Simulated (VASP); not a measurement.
Input for VASP

KPOINTS:
```
Automatic mesh
0
Gamma
2 2 2
0 0 0
```

**INCAR**
```
SYSTEM = Tm
PREC = Accurate
ENCUT = 400
EDIFF = 1E-6
NELM = 25
ALGO = VeryFast
LREAL = .FALSE.
LASPH = .TRUE.
ISMEAR = 1
SIGMA = 0.1
GGA = PE
LMAXMIX = 6
LWAVE = .FALSE.
LCHARG = .FALSE.
ISIF = 2
HFSCREEN = 0.2
AEXX = 0.25
LHFCALC = .TRUE.
PRECFOCK = Fast
ISYM = 3
```

### POSCAR
```
Tm
1
    1.8054000000    -3.1270450000     0.0000000000
    1.8054000000     3.1270450000     0.0000000000
    0.0000000000     0.0000000000     5.6610000000
Tm
2
Direct
  0.3333330000   0.6666670000   0.2500000000
  0.6666670000   0.3333330000   0.7500000000
```

POTCAR, in this order: Tm_3 (PBE.64 set). Program: vasp_std.

The resulting files:

### standard output
```
 POSCAR found type information on POSCAR Tm
 POSCAR found :  1 types and       2 ions
 Reading from existing POTCAR
 Reading from existing POTCAR
 LDA part: xc-table for (Slater+PW92), standard interpolation
 POSCAR, INCAR and KPOINTS ok, starting setup
 WAVECAR not read
 entering main loop
       N       E                     dE             d eps       ncg     rms          rms(c)
RMM:   1    -0.365596155374E+04   -0.36560E+04   -0.67405E+03    52   0.960E+02
RMM:   2    -0.372602966306E+04   -0.70068E+02   -0.14454E+03    52   0.401E+02
RMM:   3    -0.370116499472E+04    0.24865E+02   -0.20235E+02    52   0.325E+02
RMM:   4    -0.370825088752E+04   -0.70859E+01   -0.85911E+01    52   0.189E+02
RMM:   5    -0.371149671591E+04   -0.32458E+01   -0.33422E+01    52   0.924E+01
RMM:   6    -0.371263699665E+04   -0.11403E+01   -0.14105E+01    52   0.557E+01
RMM:   7    -0.371343234790E+04   -0.79535E+00   -0.79636E+00    52   0.348E+01
RMM:   8    -0.371376715724E+04   -0.33481E+00   -0.49114E+00    52   0.292E+01
RMM:   9    -0.371467418016E+04   -0.90702E+00   -0.77077E+00   171   0.214E+01
RMM:  10    -0.371474617849E+04   -0.71998E-01   -0.16070E+00   171   0.623E+00
RMM:  11    -0.371479498847E+04   -0.48810E-01   -0.71783E-01   159   0.392E+00
RMM:  12    -0.371481966211E+04   -0.24674E-01   -0.50572E-01   156   0.318E+00    0.142E+01
RMM:  13     0.549916612605E+02    0.37698E+04   -0.15672E+01   208   0.399E+01    0.915E+00
RMM:  14     0.543588262411E+02   -0.63284E+00   -0.80407E-01   166   0.688E+00    0.584E+00
RMM:  15     0.543731784604E+02    0.14352E-01   -0.51743E-01   162   0.472E+00    0.598E+00
RMM:  16     0.542895989576E+02   -0.83580E-01   -0.15169E+00   172   0.444E+00    0.445E+00
RMM:  17     0.542668355794E+02   -0.22763E-01   -0.76305E-01   169   0.374E+00    0.293E+00
RMM:  18     0.542368161485E+02   -0.30019E-01   -0.56326E-01   164   0.346E+00    0.208E+00
RMM:  19     0.542192010625E+02   -0.17615E-01   -0.38899E-01   166   0.329E+00    0.138E+00
RMM:  20     0.542066721322E+02   -0.12529E-01   -0.28604E-01   165   0.320E+00    0.104E+00
RMM:  21     0.542016478508E+02   -0.50243E-02   -0.22279E-01   169   0.312E+00    0.679E-01
RMM:  22     0.541955138849E+02   -0.61340E-02   -0.17639E-01   173   0.307E+00    0.525E-01
RMM:  23     0.541941345315E+02   -0.13794E-02   -0.15568E-01   173   0.305E+00    0.363E-01
RMM:  24     0.541919978123E+02   -0.21367E-02   -0.13893E-01   180   0.304E+00    0.279E-01
RMM:  25     0.541918823572E+02   -0.11546E-03   -0.12969E-01   174   0.300E+00

 -----------------------------------------------------------------------------
|                                                                             |
|           W    W    AA    RRRRR   N    N  II  N    N   GGGG   !!!           |
|           W    W   A  A   R    R  NN   N  II  NN   N  G    G  !!!           |
|           W    W  A    A  R    R  N N  N  II  N N  N  G       !!!           |
|           W WW W  AAAAAA  RRRRR   N  N N  II  N  N N  G  GGG   !            |
|           WW  WW  A    A  R   R   N   NN  II  N   NN  G    G                |
|           W    W  A    A  R    R  N    N  II  N    N   GGGG   !!!           |
|                                                                             |
|     The electronic self-consistency was not achieved in the given           |
|     number of steps (NELM). The forces and other quantities evaluated       |
|     might not be reliable so examine the results carefully. If you find     |
|     spurious results, we suggest increasing NELM, if you were close to      |
|     convergence or switching to a different ALGO or adjusting the           |
|     density mixing parameters otherwise.                                    |
|                                                                             |
 -----------------------------------------------------------------------------

   1 F= 0.54191882E+02 E0= 0.54198105E+02  d E =-.186677E-01
```

**OUTCAR**
```
------------------------ aborting loop EDIFF was not reached (unconverged)  ----------------------------
  FORCE on cell =-STRESS in cart. coord.  units (eV):
  Direction    XX          YY          ZZ          XY          YZ          ZX
  --------------------------------------------------------------------------------------
  Total      -23.1034111    -23.1034181    -22.0612834      0.0000000      0.0000000     -0.0000000
  in kB     -579.1032050   -579.1033799   -552.9815427      0.0000000      0.0000000     -0.0000000
  external PRESSURE =    -570.3960425 kB  Pullay stress =       0.0000000 kB
  volume of cell :       63.92
      direct lattice vectors                 reciprocal lattice vectors
     1.805400000 -3.127045000  0.000000000     0.276946937 -0.159895364  0.000000000
     1.805400000  3.127045000  0.000000000     0.276946937  0.159895364  0.000000000
     0.000000000  0.000000000  5.661000000     0.000000000  0.000000000  0.176647235
 POSITION                                       TOTAL-FORCE (eV/Angst)
 -----------------------------------------------------------------------------------
      1.80540      1.04235      1.41525         0.000000      0.000000     -0.000000
      1.80540     -1.04235      4.24575         0.000000      0.000000      0.000000
 -----------------------------------------------------------------------------------
    total drift:                               -0.000487      0.000408     -0.037999
  FREE ENERGIE OF THE ION-ELECTRON SYSTEM (eV)
  ---------------------------------------------------
  free  energy   TOTEN  =        54.1918823572 eV

  energy  without entropy=       54.2105500449  energy(sigma->0) =       54.19810492

  exchange ACFDT corr.  =        -0.09995550  see jH, gK, PRB 81, 115126
```
(Selected blocks of OUTCAR.)

Question: From input and log, find the fault in this run and mend it.

Answer: The cause: a hybrid functional was run with ALGO = VeryFast. The run did not converge; its last values are not results. Against the sound run, the energy per atom (σ→0) increases by 32.527 eV/atom; the pressure falls by 49.04 GPa. To mend it, set ALGO = Normal.

The mended run (HSE06 screened hybrid, plane waves, VASP's PBE PAW potentials (set 64)) converges, and its OSZICAR ends with
```
   1 F= -.10859669E+02 E0= -.10856699E+02  d E =-.890911E-02
```

The compound is Tm in the hcp structure. The cell was not relaxed at this level, and the 2×2×2 mesh is too coarse for a metal, so the mended energy is not converged with k-points. The 4f electrons are frozen in the core of the lanthanide potential, so the 4f levels and their magnetism are missing.
